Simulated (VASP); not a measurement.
# MgSnS2 (alpha-NaFeO2 type (invented)) (R-3m) in VASP: single point with PBEsol

Aim: the single point of MgSnS2 (alpha-NaFeO2 type (invented)) with PBEsol.

All numbers are computed with VASP 6.6.1; they aren't measurements. Logs are shortened: lines on timing, memory, paths and dates and some standing lists are left out, and cuts for length are marked.

## (1) The cell of the first run

Symmetry: R-3m, No. 166, trigonal system. Conventional cell: a = 3.850 Å, b = 3.850 Å, c = 19.204 Å, α = 90.00°, β = 90.00°, γ = 120.00°. Within 3.5 Å of Mg (site symmetry -3m) lie 6 S at 2.63 Å. Within 3.9 Å of Sn (site symmetry -3m) lie 6 S at 2.86 Å and 6 Sn at 3.85 Å and 6 Mg at 3.90 Å. Within 3.6 Å of S (site symmetry 3m) lie 3 Mg at 2.63 Å and 3 Sn at 2.86 Å and 3 S at 3.58 Å.

## (2) Single point, PBEsol (strain hydro of -0.005, then relaxed in part)

The input, INCAR:

```
  ALGO = Normal
  EDIFF = 1E-6
  ENCUT = 520
  GGA = PS
  ISIF = 2
  ISMEAR = 0
  LASPH = T
  LCHARG = F
  LREAL = F
  LWAVE = F
  NBANDS = 22
  NELM = 60
  PREC = Accurate
  SIGMA = 0.01
```

The input, KPOINTS:

```
k-points
0
Gamma
  9 9 9
```

The input, POSCAR:

```
MgSnS2
1.0
    1.9249121774      1.1113485638      6.4012121427
   -1.9249121774      1.1113485638      6.4012121427
    0.0000000000     -2.2226971276      6.4012121427
Mg Sn S
1 1 2
Direct
    1.0000000000      0.0000000000      0.0000000000
    0.5000000000      0.5000000000      0.5000000000
    0.2603000957      0.2603000957      0.2603000957
    0.7396999043      0.7396999043      0.7396999043
```

Potentials or basis: VASP PAW PBE potentials, release 64 (Mg, Sn_d, S).

On the command line:

```
$ cat potpaw_PBE.64/Mg/POTCAR potpaw_PBE.64/Sn_d/POTCAR potpaw_PBE.64/S/POTCAR > POTCAR
$ mpirun -np 1 vasp_std > vasp.out
```

OUTCAR:

```text
EDIFF = 1E-6
   ENCUT = 520
   GGA = PS
   ISIF = 2
   ISMEAR = 0
   LASPH = T
   LREAL = F
   NELM = 60
   PREC = Accurate

 ion  position               nearest neighbor table
   1  0.000  0.000  0.000-   4 2.63   4 2.63   3 2.63   3 2.63   4 2.63   3 2.63
   2  0.500  0.500  0.500-   3 2.86   3 2.86   4 2.86   4 2.86   3 2.86   4 2.86
   3  0.260  0.260  0.260-   1 2.63   1 2.63   1 2.63   2 2.86   2 2.86   2 2.86
   4  0.740  0.740  0.740-   1 2.63   1 2.63   1 2.63   2 2.86   2 2.86   2 2.86

  LATTYP: Found a trigonal (rhomboedric) cell.
 ALAT       =     6.7761271695
 COS(alpha) =     0.8386054967

  Lattice vectors:

 A1 = (   1.9249121774,   1.1113485638,   6.4012121427)
 A2 = (  -1.9249121774,   1.1113485638,   6.4012121427)
 A3 = (   0.0000000000,  -2.2226971276,   6.4012121427)

Analysis of symmetry for initial positions (statically):
=====================================================================
 Subroutine PRICEL returns:
 Original cell was already a primitive cell.

 Routine SETGRP: Setting up the symmetry group for a
 trigonal (rhombohedral) supercell.

 Subroutine GETGRP returns: Found 12 space group operations
 (whereof 12 operations were pure point group operations)
 out of a pool of 12 trial point group operations.

The static configuration has the point symmetry D_3d.

Analysis of symmetry for dynamics (positions and initial velocities):
=====================================================================
 Subroutine PRICEL returns:
 Original cell was already a primitive cell.

 Routine SETGRP: Setting up the symmetry group for a
 trigonal (rhombohedral) supercell.

 Subroutine GETGRP returns: Found 12 space group operations
 (whereof 12 operations were pure point group operations)
 out of a pool of 12 trial point group operations.

The dynamic configuration has the point symmetry D_3d.

 Subroutine INISYM returns: Found 12 space group operations
 (whereof 12 operations are pure point group operations),
 and found     1 'primitive' translations

----------------------------------------------------------------------------------------

                                     Primitive cell

  volume of cell :      82.1627

  direct lattice vectors                    reciprocal lattice vectors
     1.924912177  1.111348564  6.401212143     0.259752110  0.149967951  0.052073471
    -1.924912177  1.111348564  6.401212143    -0.259752110  0.149967951  0.052073471
     0.000000000 -2.222697128  6.401212143     0.000000000 -0.299935901  0.052073471

  length of vectors
     6.776127169  6.776127169  6.776127169     0.304422718  0.304422718  0.304422718

  position of ions in fractional coordinates (direct lattice)
     0.000000000  0.000000000  0.000000000
     0.500000000  0.500000000  0.500000000
     0.260300096  0.260300096  0.260300096
     0.739699904  0.739699904  0.739699904

  ion indices of the primitive-cell ions
   primitive index   ion index
                 1           1
                 2           2
                 3           3
                 4           4

----------------------------------------------------------------------------------------

 KPOINTS: k-points

Automatic generation of k-mesh.
 Grid dimensions read from file:
 generate k-points for:    9    9    9

 Generating k-lattice:

  Cartesian coordinates                     Fractional coordinates (reciprocal lattice)
     0.028861346  0.016663106  0.005785941     0.111111111 -0.000000000  0.000000000
    -0.028861346  0.016663106  0.005785941    -0.000000000  0.111111111  0.000000000
     0.000000000 -0.033326211  0.005785941     0.000000000  0.000000000  0.111111111

  Length of vectors
     0.033824746  0.033824746  0.033824746

  Shift w.r.t. Gamma in fractional coordinates (k-lattice)
     0.000000000  0.000000000  0.000000000

 Subroutine IBZKPT returns following result:
 ===========================================

 Found     85 irreducible k-points:

 Following reciprocal coordinates:
            Coordinates               Weight
  0.000000  0.000000  0.000000      1.000000
  0.111111 -0.000000  0.000000      6.000000
  0.222222 -0.000000  0.000000      6.000000
  0.333333  0.000000  0.000000      6.000000
  0.444444 -0.000000  0.000000      6.000000
  0.111111  0.111111  0.000000      6.000000
[... 16 lines left out ...]
 -0.333333  0.333333  0.000000      6.000000
  0.444444  0.444444 -0.000000      6.000000
 [... further k-points ...]
   k-points           NKPTS =     85   k-points in BZ     NKDIM =     85   number of bands    NBANDS=     22
   number of dos      NEDOS =    301   number of ions     NIONS =      4
   total plane-waves  NPLWV = 125000
   dimension x,y,z NGX =    50 NGY =   50 NGZ =   50
   dimension x,y,z NGXF=   100 NGYF=  100 NGZF=  100
   ions per type =               1   1   2
   NGX,Y,Z   is equivalent  to a cutoff of  12.27, 12.27, 12.27 a.u.
   NGXF,Y,Z  is equivalent  to a cutoff of  24.53, 24.53, 24.53 a.u.
 SYSTEM =  unknown system
   PREC   = accura    normal or accurate (medium, high low for compatibility)
   ISTART =      0    job   : 0-new  1-cont  2-samecut
   ICHARG =      2    charge: 1-file 2-atom 10-const
   ISPIN  =      1    spin polarized calculation?
   LNONCOLLINEAR =      F non collinear calculations
   LSORBIT =      F    spin-orbit coupling
   LASPH  =      T    aspherical Exc in radial PAW
   ENCUT  =  520.0 eV  38.22 Ry    6.18 a.u.  12.60 12.60 12.60*2*pi/ulx,y,z
   NELM   =     60;   NELMIN=  2; NELMDL= -5     # of ELM steps
   EDIFF  = 0.1E-05   stopping-criterion for ELM
   LREAL  =      F    real-space projection
   EDIFFG = 0.1E-04   stopping-criterion for IOM
   NSW    =      0    number of steps for IOM
   IBRION =     -1    ionic relax: 0-MD 1-quasi-New 2-CG
   NFREE  =      0    steps in history (QN), initial steepest desc. (CG)
   ISIF   =      2    stress and relaxation
   ISYM   =      2    0-nonsym 1-usesym 2-fastsym
   POTIM  = 0.5000    time-step for ionic-motion
   TEBEG  =    0.0;   TEEND  =   0.0 temperature during run
   PSTRESS=    0.0 pullay stress
   NELECT =      28.0000    total number of electrons
   NUPDOWN=      -1.0000    fix difference up-down
   EMIN   =  10.00;   EMAX   =-10.00  energy-range for DOS
   EFERMI =   0.00;   METHOD = LEGACY
   ISMEAR =     0;   SIGMA  =   0.01  broadening in eV -4-tet -1-fermi 0-gaus
   EFERMI_NEDOS =   21; number of points for ismear=-14 and -15
   IALGO  =     38    algorithm
   IMIX   =      4    mixing-type and parameters
     AMIX     =   0.40;   BMIX     =  1.00
     AMIX_MAG =   1.60;   BMIX_MAG =  1.00
  volume/ion in A,a.u.               =      20.54       138.62
  Fermi-wavevector in a.u.,A,eV,Ry     =   1.143499  2.160901 17.790854  1.307591
  Thomas-Fermi vector in A             =   2.280194
   LORBIT       =      0    0 simple, 1 ext, 2 COOP (PROOUT), +10 PAW based schemes
   GGA     = PS    functional components
   LHFCALC =     F    Hartree Fock is set to
   AEXX    =    0.0000 exact exchange contribution
   IVDW    =     0    specifies the selected vdW correction
   LEPSILON=     F    determine dielectric tensor
   LRPA    =     F    only Hartree local field effects (RPA)
 non-spin polarized calculation
 Gauss-broadening in eV      SIGMA  =   0.01
  energy-cutoff  :      520.00
  volume of cell :       82.16
 maximum number of plane-waves:      2237
   NGX = 25   NGY = 25   NGZ = 25

 number of electron      28.0000000 magnetization

 Free energy of the ion-electron system (eV)
  ---------------------------------------------------
  ext. energy  EPLUGINS =         0.00000000
  ---------------------------------------------------
  free energy    TOTEN  =       -18.30157573 eV

  energy without entropy =      -18.30157573  energy(sigma->0) =      -18.30157573

 E-fermi :   6.6667     XC(G=0): -10.0413

 val. band max:        6.5626744689   @ k =   0.4444   0.4444   0.4444
 cond. band min:       6.9919691154   @ k =   0.4444   0.4444  -0.0000
 fundamental gap:      0.4292946465
 Fermi energy:         6.6667208214

 k-point     1 :       0.0000    0.0000    0.0000
  band No.  band energies     occupation
      1     -15.3901      2.00000
      2     -15.3901      2.00000
      3     -15.3744      2.00000
      4     -15.3556      2.00000
      5     -15.3556      2.00000
      6      -8.0036      2.00000
[... 14 lines left out ...]
     21      12.7829      0.00000
     22      13.5444      0.00000

 k-point     2 :       0.1111   -0.0000    0.0000
  band No.  band energies     occupation
      1     -15.3916      2.00000
      2     -15.3852      2.00000
      3     -15.3714      2.00000
      4     -15.3592      2.00000
      5     -15.3562      2.00000
      6      -7.8968      2.00000
[... 14 lines left out ...]
     21      12.5733      0.00000
     22      13.2685      0.00000

 k-point     3 :       0.2222   -0.0000    0.0000
  band No.  band energies     occupation
      1     -15.3967      2.00000
      2     -15.3728      2.00000
      3     -15.3684      2.00000
      4     -15.3626      2.00000
      5     -15.3578      2.00000
      6      -7.5936      2.00000
[... 14 lines left out ...]
     21      12.8739      0.00000
     22      13.1330      0.00000
[... 476 lines left out ...]
 k-point    23 :      -0.3333    0.3333    0.0000
  band No.  band energies     occupation
      1     -15.3835      2.00000
      2     -15.3834      2.00000
      3     -15.3653      2.00000
      4     -15.3652      2.00000
      5     -15.3484      2.00000
      6      -6.3900      2.00000
[... 14 lines left out ...]
     21      13.0358      0.00000
     22      14.0025      0.00000

 k-point    24 :       0.4444    0.4444   -0.0000
  band No.  band energies     occupation
      1     -15.4098      2.00000
      2     -15.3822      2.00000
      3     -15.3627      2.00000
      4     -15.3474      2.00000
      5     -15.3461      2.00000
      6      -6.7639      2.00000
[... 14 lines left out ...]
     21      14.7810      0.00000
     22      14.9465      0.00000

 [... further k-points ...]

------------------------ aborting loop because EDIFF is reached ----------------------------------------

  FORCE on cell =-STRESS in cart. coord.  units (eV):
  Direction    XX          YY          ZZ          XY          YZ          ZX
  --------------------------------------------------------------------------------------
  -------------------------------------------------------------------------------------
  Total        0.4921030      0.4921030      0.5296781      0.0000000     -0.0000000      0.0000000
  in kB        9.5960362      9.5960362     10.3287529      0.0000000     -0.0000000      0.0000000
  external PRESSURE =       9.8402751 kB  Pullay stress =       0.0000000 kB

 VOLUME and BASIS-vectors are now :
 -----------------------------------------------------------------------------
  energy-cutoff  :      520.00
  volume of cell :       82.16
      direct lattice vectors                 reciprocal lattice vectors
     1.924912177  1.111348564  6.401212143     0.259752110  0.149967951  0.052073471
    -1.924912177  1.111348564  6.401212143    -0.259752110  0.149967951  0.052073471
     0.000000000 -2.222697128  6.401212143     0.000000000 -0.299935901  0.052073471

 POSITION                                       TOTAL-FORCE (eV/Angst)
 -----------------------------------------------------------------------------------
      0.00000      0.00000      0.00000        -0.000000      0.000000      0.000000
      0.00000      0.00000      9.60182         0.000000     -0.000000      0.000000
      0.00000      0.00000      4.99871         0.000000      0.000000      0.014295
      0.00000      0.00000     14.20493         0.000000      0.000000     -0.014295
 -----------------------------------------------------------------------------------
    total drift:                               -0.000000     -0.000000     -0.000000

  FREE ENERGIE OF THE ION-ELECTRON SYSTEM (eV)
  ---------------------------------------------------
  free  energy   TOTEN  =       -18.3015757315 eV

  energy  without entropy=      -18.3015757315  energy(sigma->0) =      -18.30157573
```

It took 8.2 min on 1 thread of AMD EPYC 7R43 (Zen 3), shared host; peak memory 0.4 GiB.

What came out:

```
Free energy            : -18.3016 eV
Pressure               : 1.0 GPa
Largest force          : 0.014 eV/Å
Band gap on the k mesh : 0.43 eV (least direct gap 0.88 eV)
```

Forces in eV/Å, atoms in the order of the input:
```
Mg   0.000  0.000  0.000
Sn   0.000  0.000  0.000
S    0.000  0.000  0.014
S    0.000  0.000 -0.014
```

Caveat: the cell differs from its parent crystal (strain hydro of -0.005, then relaxed in part); the PAW data sets were made with another functional, which shifts forces and pressure a little; spin-orbit coupling is left out, which moves the levels of the heavy elements; an odd mesh through Γ misses points on the zone boundary, where band edges can lie.
